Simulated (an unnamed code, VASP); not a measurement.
# PtSe2: VASP beside the unnamed code

Wanted: the spread between two codes on one cell, functional and k mesh. The cell is taken from a series of runs on this material, whose earlier steps may have relaxed, scaled, displaced or heated it; both programs get it as it stands.

Method: plane waves, with VASP 6.6.1 beside it; PBE, in the unnamed code.

**1. The starting structure**

The cell holds 3 atoms: 1 Pt and 2 Se. Its edges and angles: a = 3.748 Å, b = 3.720 Å, c = 29.927 Å, α = 90.0°, β = 90.0°, γ = 120.2°. Vacuum lies along c.

Structure file:

```xyz
3
Lattice="3.7482 0.0000 0.0000 -1.8741 3.2135 0.0000 0.0000 0.0000 29.9272" Properties=species:S:1:pos:R:3
Pt    0.0000    0.0000   10.0000
Se    0.0000    2.1493   11.3185
Se    1.8741    1.0642    8.6815
```

**2. VASP: zone-centre phonons, PBE, pair 1**

Second derivatives magnify differences that forces hide, and they need a tight electronic threshold.

Lines of VASP's logs that name or quote its potential files are left out.

INCAR

```
SYSTEM = PtSe2
PREC = Accurate
ENCUT = 500
EDIFF = 1E-08
NELM = 120
ISMEAR = 0
SIGMA = 0.01
LREAL = .FALSE.
ALGO = Normal
GGA = PE
NBANDS = 17
LASPH = .TRUE.
LORBIT = 11
LWAVE = .FALSE.
LCHARG = .FALSE.
ISIF = 2
IBRION = 8
GGA_COMPAT = .FALSE.
EFERMI = MIDGAP
NELMDL = -8
KPAR = 2
```

POSCAR

```
PtSe2
1.0
    3.7481554773      0.0000000000      0.0000000000
   -1.8740777386      3.2135378820      0.0000000000
    0.0000000000      0.0000000000     29.9272000000
Pt Se
1 2
Direct
    0.0000000000      0.0000000000      0.3341441899
    0.3344117915      0.6688235830      0.3781995249
    0.6655882085      0.3311764170      0.2900888549
```

KPOINTS

```
Automatic mesh
0
Gamma
9 9 1
0 0 0
```

The projector-augmented-wave data sets are Pt and Se (PBE family, release 64).

Started as:

```bash
$ mpirun -np 2 vasp_std
```

Numbers of over 12 decimals in the logs are rounded to 6 here.

What it wrote:

```text
[banner, memory and clock lines left out]
running    2 mpi-ranks, on    1 nodes
 distrk:  each k-point on    1 cores,    2 groups
 distr:  one band on    1 cores,    1 groups

 POSCAR found type information on POSCAR PtSe
 POSCAR found :  2 types and       3 ions
 LDA part: xc-table for (Slater+PW92), standard interpolation
 POSCAR, INCAR and KPOINTS ok, starting setup
 FFT: planning ... GRIDC
 FFT: planning ... GRID_SOFT
 FFT: planning ... GRID
 WAVECAR not read
 entering main loop
       N       E                     dE             d eps       ncg     rms          rms(c)
DAV:   1     0.174027500519E+03    0.17403E+03   -0.66342E+03   850   0.872E+02
DAV:   2     0.481241410197E+01   -0.16922E+03   -0.16082E+03  1447   0.155E+02
DAV:   3    -0.148417485920E+02   -0.19654E+02   -0.19548E+02  1084   0.683E+01
DAV:   4    -0.151403999647E+02   -0.29865E+00   -0.29815E+00  1124   0.101E+01
DAV:   5    -0.151458379259E+02   -0.54380E-02   -0.54356E-02  1207   0.125E+00
DAV:   6    -0.151459873680E+02   -0.14944E-03   -0.14944E-03  1117   0.197E-01
DAV:   7    -0.151459940910E+02   -0.67230E-05   -0.67228E-05  1319   0.357E-02
DAV:   8    -0.151459941950E+02   -0.10405E-06   -0.10394E-06  1117   0.342E-03    0.121E+01
DAV:   9    -0.145088397505E+02    0.63715E+00   -0.48630E+00   961   0.201E+01    0.677E+00
DAV:  10    -0.143491127165E+02    0.15973E+00   -0.14339E+00   942   0.116E+01    0.312E+00
DAV:  11    -0.142966184410E+02    0.52494E-01   -0.11295E-01  1067   0.332E+00    0.700E-01
DAV:  12    -0.142931290590E+02    0.34894E-02   -0.27873E-02  1220   0.137E+00    0.211E-01
DAV:  13    -0.142932530596E+02   -0.12400E-03   -0.13744E-03  1133   0.254E-01    0.197E-01
DAV:  14    -0.142935114742E+02   -0.25841E-03   -0.31695E-04  1101   0.158E-01    0.182E-01
[...]
DAV:  27    -0.142934931496E+02   -0.69059E-06   -0.22783E-08   893   0.607E-04    0.518E-04
DAV:  28    -0.142934934713E+02   -0.32169E-06   -0.24115E-08   975   0.718E-04    0.554E-04
DAV:  29    -0.142934935822E+02   -0.11092E-06   -0.33148E-09   927   0.330E-04    0.155E-04
DAV:  30    -0.142934936473E+02   -0.65155E-07    0.32661E-10   871   0.969E-05    0.666E-05
DAV:  31    -0.142934937752E+02   -0.12783E-06   -0.83873E-10   804   0.120E-04    0.637E-05
DAV:  32    -0.142934937978E+02   -0.22663E-07    0.65102E-10   867   0.483E-05    0.195E-05
DAV:  33    -0.142934938106E+02   -0.12758E-07    0.71800E-10   783   0.336E-05    0.238E-05
DAV:  34    -0.142934938115E+02   -0.88494E-09    0.78546E-10   889   0.160E-05
   1 F= -.14293494E+02 E0= -.14293494E+02  d E =0.000000E+00
 Linear response reoptimize wavefunctions to high precision
DAV:   1    -0.142934938123E+02   -0.86038E-09    0.78598E-10   782   0.729E-06
DAV:   2    -0.142934938125E+02   -0.12460E-09    0.78908E-10   927   0.226E-06
DAV:   3    -0.142934938124E+02    0.29104E-10    0.79115E-10   716   0.942E-07
 Linear response DOF=           6
 Linear response progress:
  Degree of freedom:   1/  6
       N       E                     dE             d eps       ncg     rms          rms(c)
RMM:   1    -0.253271530842E+00   -0.25327E+00   -0.25134E-01  1539   0.332E+00
RMM:   2    -0.246589261206E+00    0.66823E-02   -0.76617E-03  1310   0.519E-01    0.212E-01
RMM:   3    -0.246434175998E+00    0.15509E-03   -0.47652E-04  1283   0.131E-01    0.128E-01
RMM:   4    -0.247028803452E+00   -0.59463E-03   -0.77418E-04  1337   0.154E-01    0.233E-02
RMM:   5    -0.247002804097E+00    0.25999E-04   -0.48300E-05  1344   0.429E-02    0.991E-03
RMM:   6    -0.247011796971E+00   -0.89929E-05   -0.83306E-06  1404   0.161E-02    0.184E-03
RMM:   7    -0.246997834939E+00    0.13962E-04   -0.13771E-06  1450   0.651E-03    0.123E-03
RMM:   8    -0.246988651813E+00    0.91831E-05   -0.17239E-07  1406   0.226E-03    0.176E-04
RMM:   9    -0.246986668733E+00    0.19831E-05   -0.55701E-09  1516   0.673E-04    0.207E-04
RMM:  10    -0.246987487915E+00   -0.81918E-06    0.46451E-09  1486   0.446E-04    0.313E-05
RMM:  11    -0.246987819378E+00   -0.33146E-06    0.52997E-09  1538   0.923E-05    0.134E-05
RMM:  12    -0.246987959841E+00   -0.14046E-06   -0.33792E-08  1528   0.310E-05    0.256E-06
RMM:  13    -0.246987974734E+00   -0.14894E-07   -0.57200E-08  1571   0.126E-05    0.286E-06
RMM:  14    -0.246987953613E+00    0.21122E-07   -0.17602E-08  1515   0.128E-05    0.257E-07
RMM:  15    -0.246987951810E+00    0.18030E-08   -0.30621E-09  1333   0.979E-06    0.329E-07
 first order change of Fermi-energy   0.10112E-02
 force on displaced ion       1 direction 1 : -14.959   0.000   0.000
 Linear response progress:
  Degree of freedom:   2/  6
       N       E                     dE             d eps       ncg     rms          rms(c)
RMM:   1    -0.252659694083E+00   -0.25266E+00   -0.24638E-01  1583   0.332E+00
RMM:   2    -0.246518918024E+00    0.61408E-02   -0.75555E-03  1309   0.518E-01    0.213E-01
RMM:   3    -0.246366151236E+00    0.15277E-03   -0.48655E-04  1284   0.132E-01    0.128E-01
RMM:   4    -0.246971353261E+00   -0.60520E-03   -0.78725E-04  1349   0.156E-01    0.236E-02
RMM:   5    -0.246946255063E+00    0.25098E-04   -0.48855E-05  1427   0.430E-02    0.104E-02
RMM:   6    -0.246953353029E+00   -0.70980E-05   -0.10060E-05  1500   0.171E-02    0.312E-03
RMM:   7    -0.246949265365E+00    0.40877E-05   -0.10381E-06  1507   0.539E-03    0.105E-03
[...]
Degree of freedom:   3/  6
       N       E                     dE             d eps       ncg     rms          rms(c)
RMM:   1    -0.292333079404E+00   -0.29233E+00   -0.25512E-01  1587   0.333E+00
RMM:   2    -0.284832385875E+00    0.75007E-02   -0.79942E-03  1343   0.564E-01    0.221E-01
RMM:   3    -0.284633234978E+00    0.19915E-03   -0.95126E-04  1473   0.166E-01    0.129E-01
RMM:   4    -0.285000467398E+00   -0.36723E-03   -0.53834E-04  1503   0.124E-01    0.539E-02
RMM:   5    -0.285177329345E+00   -0.17686E-03   -0.14050E-04  1512   0.564E-02    0.177E-02
RMM:   6    -0.285170871735E+00    0.64576E-05   -0.61296E-05  1487   0.397E-02    0.477E-03
RMM:   7    -0.285165046736E+00    0.58250E-05   -0.49805E-06  1465   0.126E-02    0.209E-03
RMM:   8    -0.285137850482E+00    0.27196E-04   -0.24815E-07  1496   0.256E-03    0.514E-04
RMM:   9    -0.285139947415E+00   -0.20969E-05   -0.26449E-08  1523   0.726E-04    0.194E-04
RMM:  10    -0.285140455770E+00   -0.50836E-06   -0.40701E-08  1545   0.479E-04    0.869E-05
RMM:  11    -0.285140221503E+00    0.23427E-06   -0.97839E-08  1540   0.270E-04    0.621E-05
RMM:  12    -0.285140919777E+00   -0.69827E-06   -0.40841E-07  1559   0.251E-04    0.304E-05
RMM:  13    -0.285140966392E+00   -0.46615E-07   -0.67260E-07  1597   0.118E-04    0.263E-05
RMM:  14    -0.285140708558E+00    0.25783E-06   -0.65202E-08  1602   0.924E-05    0.156E-05
RMM:  15    -0.285140553713E+00    0.15484E-06   -0.22429E-07  1615   0.720E-05    0.929E-06
RMM:  16    -0.285140600306E+00   -0.46594E-07   -0.21297E-07  1628   0.417E-05    0.619E-06
RMM:  17    -0.285140652100E+00   -0.51794E-07   -0.19719E-08  1635   0.314E-05    0.295E-06
RMM:  18    -0.285140646907E+00    0.51933E-08   -0.29111E-08  1645   0.203E-05    0.157E-06
 first order change of Fermi-energy  -0.16277E-03
 force on displaced ion       1 direction 3 :  -0.000  -0.077 -16.033
 Linear response progress:
  Degree of freedom:   4/  6
       N       E                     dE             d eps       ncg     rms          rms(c)
RMM:   1    -0.759376965264E-01   -0.75938E-01    0.61477E-02  3353   0.150E+00
RMM:   2    -0.752712820454E-01    0.66641E-03   -0.23145E-03  2188   0.244E-01    0.106E-01
RMM:   3    -0.752711030822E-01    0.17896E-06   -0.96054E-05  2266   0.512E-02    0.608E-02
RMM:   4    -0.753236934025E-01   -0.52590E-04   -0.30254E-05  2386   0.363E-02    0.574E-03
RMM:   5    -0.753133587890E-01    0.10335E-04   -0.60219E-07  2478   0.589E-03    0.203E-03
RMM:   6    -0.753070243442E-01    0.63344E-05   -0.90015E-08  2494   0.227E-03    0.421E-04
RMM:   7    -0.753079777507E-01   -0.95341E-06    0.18932E-08  2510   0.675E-04    0.183E-04
RMM:   8    -0.753083659604E-01   -0.38821E-06   -0.70162E-08  2512   0.310E-04    0.651E-05
RMM:   9    -0.753082758171E-01    0.90143E-07   -0.17390E-07  2551   0.960E-05    0.350E-05
RMM:  10    -0.753082337086E-01    0.42109E-07   -0.48991E-08  2490   0.796E-05    0.711E-06
RMM:  11    -0.753082469042E-01   -0.13196E-07   -0.66517E-08  2616   0.233E-05    0.418E-06
RMM:  12    -0.753082583037E-01   -0.11399E-07    0.23190E-08  2486   0.162E-05    0.218E-06
RMM:  13    -0.753082682061E-01   -0.99025E-08   -0.90006E-09  2428   0.159E-05    0.437E-07
 first order change of Fermi-energy  -0.67108E-03
 force on displaced ion       2 direction 1 :  -7.949   0.001   0.000
 Linear response progress:
  Degree of freedom:   5/  6
       N       E                     dE             d eps       ncg     rms          rms(c)
RMM:   1    -0.757135835866E-01   -0.75714E-01    0.60948E-02  2044   0.150E+00
RMM:   2    -0.750759740796E-01    0.63761E-03   -0.23315E-03  1338   0.241E-01    0.105E-01
RMM:   3    -0.750723727379E-01    0.36013E-05   -0.84239E-05  1381   0.508E-02    0.606E-02
RMM:   4    -0.751259806478E-01   -0.53608E-04   -0.35056E-05  1454   0.360E-02    0.582E-03
RMM:   5    -0.751175101343E-01    0.84705E-05   -0.18820E-06  1545   0.613E-03    0.276E-03
RMM:   6    -0.751117102674E-01    0.57999E-05    0.15473E-07  1533   0.275E-03    0.928E-04
RMM:   7    -0.751099932222E-01    0.17170E-05    0.93798E-08  1522   0.998E-04    0.298E-04
RMM:   8    -0.751109505366E-01   -0.95731E-06   -0.22099E-08  1543   0.548E-04    0.683E-05
RMM:   9    -0.751108362139E-01    0.11432E-06    0.19368E-08  1567   0.123E-04    0.381E-05
RMM:  10    -0.751107686066E-01    0.67607E-07    0.30458E-08  1545   0.713E-05    0.157E-05
RMM:  11    -0.751107660878E-01    0.25187E-08   -0.40391E-09  1563   0.396E-05    0.494E-06
 first order change of Fermi-energy   0.65438E+00
 force on displaced ion       2 direction 2 :  -0.000  -8.077  -0.038
 Linear response progress:
  Degree of freedom:   6/  6
       N       E                     dE             d eps       ncg     rms          rms(c)
RMM:   1    -0.115420394755E+00   -0.11542E+00    0.54002E-02  1952   0.146E+00
RMM:   2    -0.114230721427E+00    0.11897E-02   -0.21184E-03  1372   0.249E-01    0.160E-01
RMM:   3    -0.114043496733E+00    0.18722E-03   -0.18063E-04  1530   0.614E-02    0.984E-02
RMM:   4    -0.113970145978E+00    0.73351E-04   -0.15610E-04  1535   0.618E-02    0.306E-02
RMM:   5    -0.113959192311E+00    0.10954E-04   -0.38304E-05  1522   0.268E-02    0.812E-03
RMM:   6    -0.113983432518E+00   -0.24240E-04   -0.27125E-06  1490   0.794E-03    0.314E-03
RMM:   7    -0.113988906898E+00   -0.54744E-05    0.36030E-07  1536   0.305E-03    0.112E-03
RMM:   8    -0.113990977395E+00   -0.20705E-05   -0.17792E-07  1528   0.125E-03    0.532E-04
RMM:   9    -0.113992264678E+00   -0.12873E-05   -0.19947E-08  1536   0.974E-04    0.266E-04
RMM:  10    -0.113995449787E+00   -0.31851E-05   -0.48018E-08  1510   0.468E-04    0.180E-04
RMM:  11    -0.113999472023E+00   -0.40222E-05   -0.14057E-07  1558   0.613E-04    0.791E-05
RMM:  12    -0.114000391287E+00   -0.91926E-06   -0.12527E-07  1625   0.318E-04    0.478E-05
RMM:  13    -0.114000653276E+00   -0.26199E-06   -0.77502E-08  1606   0.155E-04    0.279E-05
RMM:  14    -0.114000761921E+00   -0.10865E-06    0.95717E-08  1674   0.161E-04    0.123E-05
RMM:  15    -0.114000803968E+00   -0.42047E-07    0.85900E-08  1640   0.659E-05    0.762E-06
RMM:  16    -0.114000825675E+00   -0.21707E-07   -0.48168E-08  1655   0.584E-05    0.365E-06
RMM:  17    -0.114000841632E+00   -0.15956E-07   -0.29971E-08  1597   0.308E-05    0.282E-06
RMM:  18    -0.114000848775E+00   -0.71437E-08   -0.25046E-08  1565   0.236E-05    0.127E-06
 first order change of Fermi-energy   0.19057E+00
 force on displaced ion       2 direction 3 :  -0.000  -0.040  -9.721
 Linear response finished
```

OUTCAR, selected parts (step 2):

```text
ion  position               nearest neighbor table
   1  0.000  0.000  0.334-   2 2.52   3 2.52   2 2.53   3 2.53   2 2.53   3 2.53
   2  0.334  0.669  0.378-   1 2.52   1 2.53   1 2.53
   3  0.666  0.331  0.290-   1 2.52   1 2.53   1 2.53

  LATTYP: Found a base centered orthorhombic cell.
 ALAT       =     3.7481554773
 B/A-ratio  =     1.7147302995
 C/A-ratio  =     7.9845140313

 Subroutine GETGRP returns: Found  4 space group operations
 (whereof  2 operations were pure point group operations)

The static configuration has the point symmetry C_1h.
 The point group associated with its full space group is C_2h.

 Found     25 irreducible k-points:

   k-points           NKPTS =     25   k-points in BZ     NKDIM =     25   number of bands    NBANDS=     17

   dimension x,y,z NGX =    28 NGY =   28 NGZ =  224
   dimension x,y,z NGXF=    56 NGYF=   56 NGZF=  448

   ENCUT  =  500.0 eV  36.75 Ry    6.06 a.u.   6.83  6.78 54.56*2*pi/ulx,y,z

   NELECT =      22.0000    total number of electrons

 k-points in reciprocal lattice and weights: Automatic mesh
   0.00000000  0.00000000  0.00000000       0.012
   0.11111111 -0.00000000  0.00000000       0.049
   0.22222222 -0.00000000  0.00000000       0.049
   0.33333333 -0.00000000  0.00000000       0.049
   0.44444444 -0.00000000  0.00000000       0.049
   0.00000000  0.11111111  0.00000000       0.025
   0.11111111  0.11111111  0.00000000       0.049
   0.22222222  0.11111111  0.00000000       0.049
   0.33333333  0.11111111  0.00000000       0.049
[...]
0.00000000  0.44444444  0.00000000       0.025
   0.11111111  0.44444444  0.00000000       0.025

 average (electrostatic) potential at core
       1 -77.9169       2 -61.8840       3 -61.8840

  Total        0.1282114      0.5243738     -0.0163224      0.0000000      0.0001192      0.0000000
  in kB        0.5698624      2.3306897     -0.0725481      0.0000000      0.0005299      0.0000000
  external PRESSURE =       0.9426680 kB  Pullay stress =       0.0000000 kB

  energy-cutoff  :      500.00
  volume of cell :      360.47
      direct lattice vectors                 reciprocal lattice vectors
     3.748155477  0.000000000  0.000000000     0.266797897  0.155591755  0.000000000
    -1.874077739  3.213537882  0.000000000     0.000000000  0.311183511  0.000000000
     0.000000000  0.000000000 29.927200000     0.000000000  0.000000000  0.033414419

 POSITION                                       TOTAL-FORCE (eV/Angst)
 -----------------------------------------------------------------------------------
      0.00000      0.00000     10.00000         0.000000      0.000000      0.000000
      0.00000      2.14929     11.31845         0.000000      0.000091     -0.000804
      1.87408      1.06425      8.68155        -0.000000     -0.000091      0.000804
 -----------------------------------------------------------------------------------
    total drift:                                0.000000      0.000001     -0.000006

 Eigenvectors and eigenvalues of the dynamical matrix
 ----------------------------------------------------

   1 f  =    6.702675 THz    42.114148 2PiTHz  223.577165 cm-1    27.720023 meV
             X         Y         Z           dx          dy          dz
      0.000000  0.000000 10.000000     0.000000    0.066843    0.665451
      0.000000  2.149290 11.318453    -0.000000   -0.052672   -0.523048
      1.874078  1.064248  8.681547    -0.000000   -0.052672   -0.523048

   2 f  =    6.531936 THz    41.041365 2PiTHz  217.881937 cm-1    27.013905 meV
             X         Y         Z           dx          dy          dz
      0.000000  0.000000 10.000000    -0.000000   -0.665409    0.067006
      0.000000  2.149290 11.318453     0.000000    0.523075   -0.052568
      1.874078  1.064248  8.681547     0.000000    0.523075   -0.052568

   3 f  =    6.473528 THz    40.674374 2PiTHz  215.933638 cm-1    26.772347 meV
             X         Y         Z           dx          dy          dz
      0.000000  0.000000 10.000000    -0.668734    0.000000   -0.000000
      0.000000  2.149290 11.318453     0.525735   -0.000000    0.000000
      1.874078  1.064248  8.681547     0.525735   -0.000000    0.000000

   4 f  =    5.946411 THz    37.362401 2PiTHz  198.350915 cm-1    24.592368 meV
             X         Y         Z           dx          dy          dz
      0.000000  0.000000 10.000000    -0.000000    0.000000   -0.000000
      0.000000  2.149290 11.318453    -0.000000   -0.008796   -0.707052
      1.874078  1.064248  8.681547     0.000000    0.008796    0.707052

   5 f  =    5.138073 THz    32.283466 2PiTHz  171.387672 cm-1    21.249354 meV
             X         Y         Z           dx          dy          dz
      0.000000  0.000000 10.000000     0.000000   -0.000000   -0.000000
      0.000000  2.149290 11.318453     0.000000    0.707052   -0.008796
      1.874078  1.064248  8.681547    -0.000000   -0.707052    0.008796

   6 f  =    5.103059 THz    32.063468 2PiTHz  170.219740 cm-1    21.104548 meV
             X         Y         Z           dx          dy          dz
      0.000000  0.000000 10.000000     0.000000   -0.000000    0.000000
      0.000000  2.149290 11.318453    -0.707107    0.000000   -0.000000
      1.874078  1.064248  8.681547     0.707107   -0.000000    0.000000

   7 f/i=    0.000148 THz     0.000928 2PiTHz    0.004925 cm-1     0.000611 meV
             X         Y         Z           dx          dy          dz
      0.000000  0.000000 10.000000     0.000000   -0.376729    0.640850
      0.000000  2.149290 11.318453     0.000000   -0.239691    0.407728
      1.874078  1.064248  8.681547     0.000000   -0.239691    0.407728

   8 f/i=    0.001044 THz     0.006559 2PiTHz    0.034823 cm-1     0.004317 meV
             X         Y         Z           dx          dy          dz
      0.000000  0.000000 10.000000     0.743502    0.000000    0.000000
      0.000000  2.149290 11.318453     0.472866    0.000000    0.000000
      1.874078  1.064248  8.681547     0.472866    0.000000    0.000000

   9 f/i=    0.001351 THz     0.008489 2PiTHz    0.045069 cm-1     0.005588 meV
             X         Y         Z           dx          dy          dz
      0.000000  0.000000 10.000000    -0.000000    0.640967    0.376825
      0.000000  2.149290 11.318453    -0.000000    0.407636    0.239615
      1.874078  1.064248  8.681547    -0.000000    0.407636    0.239615

 ELASTIC MODULI CONTR FROM IONIC RELAXATION (kBar)
 Direction    XX          YY          ZZ          XY          YZ          ZX
 --------------------------------------------------------------------------------
 XX        -142.3398    -74.1812   -138.2550     -0.0000     66.7656      0.0000
 YY         -74.1812   -149.2252   -139.6769     -0.0000    -72.3185     -0.0000
 ZZ        -138.2550   -139.6769   -175.6483     -0.0000     -0.6640     -0.0000
 XY          -0.0000     -0.0000     -0.0000    -36.4352     -0.0000     66.5103
 YZ          66.7656    -72.3185     -0.6640     -0.0000   -135.0869     -0.0000
 ZX           0.0000     -0.0000     -0.0000     66.5103     -0.0000   -121.4106
 --------------------------------------------------------------------------------
```

(Continued in part 2 of 2.)

[Lines on the potential files, build, host, timing and source positions are cut from VASP's logs without a mark.]

[Logs are printed without paths, hosts, clocks, repeated set-up lines and the standing remarks that a program may print on its own settings, such as how far it seeks lower states.]

[Hosts, paths, dates, database ids (printed as entryN), source tags and the programs' standing remarks are cut or masked in the printed files.]

[VASP runs that did not converge can be left out without a line of their own.]
